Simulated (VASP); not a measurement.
Here is the system:

```yaml
crystal:
  lattice:
    - [3.89636, 0.00000, 0.00000]
    - [0.00000, 3.89636, 0.00000]
    - [0.00000, 0.00000, 3.89636]
  atoms:
    - { symbol: K, position: [0.00000, 0.00000, 0.00000] }
    - { symbol: Mg, position: [0.50000, 0.50000, 0.50000] }
    - { symbol: F, position: [0.50000, 0.00000, 0.50000] }
    - { symbol: F, position: [0.00000, 0.50000, 0.50000] }
    - { symbol: F, position: [0.50000, 0.50000, 0.00000] }
```

All values below come from LDA (Ceperley-Alder, Perdew-Zunger), VASP's LDA PAW potentials (set 64) (plane waves; VASP 6.6.1). Settings: 520 eV cut-off, 6×6×6 Γ-centred mesh, Gaussian smearing of 0.010 eV, potentials K_sv Mg F.

### Question
The job: KMgF3 (cubic perovskite), 5 atoms, LDA, DFPT for ε and Born charges (electric-field response only, no phonon modes), 520 eV, 6×6×6 Γ-centred mesh. Roughly how much core time does it take on a busy server core?

### Answer
About 8 core-minutes (one run on a shared machine, a rough figure). It had 20 irreducible k-points, 20 bands, up to 1622 plane waves and 156 electronic steps.

The compound is KMgF3 in the cubic perovskite structure. It was relaxed first, which changed the volume by -7 %.
